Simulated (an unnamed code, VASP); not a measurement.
# PtSO: VASP beside the unnamed code

INCAR

```
SYSTEM = PtSO
ALGO = Normal
EDIFF = 1E-7
EDIFFG = -0.005
ENCUT = 600
GGA = PE
IBRION = 2
ISIF = 3
ISMEAR = 0
LASPH = .TRUE.
LCHARG = .FALSE.
LREAL = .FALSE.
LWAVE = .FALSE.
NELM = 100
NSW = 100
PREC = Accurate
SIGMA = 0.02
```

KPOINTS

```
k-points
0
G
  9 9 6
  0 0 0
```

File POSCAR:

```
PtSO
1.0
    3.3753290807      0.0000000000      0.0000000000
   -1.6876645403      2.9231207301      0.0000000000
    0.0000000000      0.0000000000      4.7969839622
Pt S O
1 1 1
Direct
    0.3333333333      0.6666666667     -0.0142263230
    0.6666666667      0.3333333333      0.2359810192
    0.0000000000      0.0000000000      0.7782453038
```

Input for the unnamed code:

```yaml
crystal:
  lattice:
    - [3.3753290807, 0.0, 0.0]
    - [-1.6876645403, 2.9231207301, 0.0]
    - [0.0, 0.0, 4.7969839622]
  atoms:
    - { symbol: Pt, position: [0.3333333333, 0.6666666667, -0.014226323] }
    - { symbol: S, position: [0.6666666667, 0.3333333333, 0.2359810192] }
    - { symbol: O, position: [0.0, 0.0, 0.7782453038] }
basis:
  ecutwfc: 420
kpoints:
  mp_grid: { grid: [9, 9, 6] }
hamiltonian:
  xc: pbe
scf:
  occupations: { method: gaussian, width: 0.02 }
output:
  forces: true
  stress: true
  eigenvalues: true
relax:
  adjacent_minimum: "off"
  f_tol: 0.005
  max_steps: 80
  cell: { stress_tol: 0.05 }
```

The cell comes from a database or a generator and needn't be the stable form of this composition.

Alike in both runs: task relaxation of cell and atoms; functional PBE; k mesh 9 × 9 × 6; occupations gaussian, width 0.02 eV; no spin polarisation.

|  | VASP | unnamed code |
| --- | --- | --- |
| version | VASP 6.6.1 | unnamed code |
| potentials or method | VASP PAW PBE potentials, release 64 (Pt, S, O) | scalar-relativistic, plane waves, PAW |
| plane-wave cutoff (eV) | 600 | 420 |
| valence electrons in the cell | 22 | 30 |

The unnamed code gave:

* gap on the k mesh at the Fermi level, each at its own relaxed structure (eV): 0.94
* relaxed volume (Å³/atom): 16.05
* relaxed cell length with the largest relative difference (Å): 4.874

Problem. Estimate VASP's values.

Solution. gap on the k mesh at the Fermi level, each at its own relaxed structure (eV): 0.91; relaxed volume (Å³/atom): 15.86; relaxed cell length with the largest relative difference (Å): 4.823.

The two sets of potentials don't hold the same shells in valence.

Caveats: spin-orbit coupling is left out, which moves the levels of the heavy elements; an odd mesh through Γ misses points on the zone boundary, where band edges often lie.
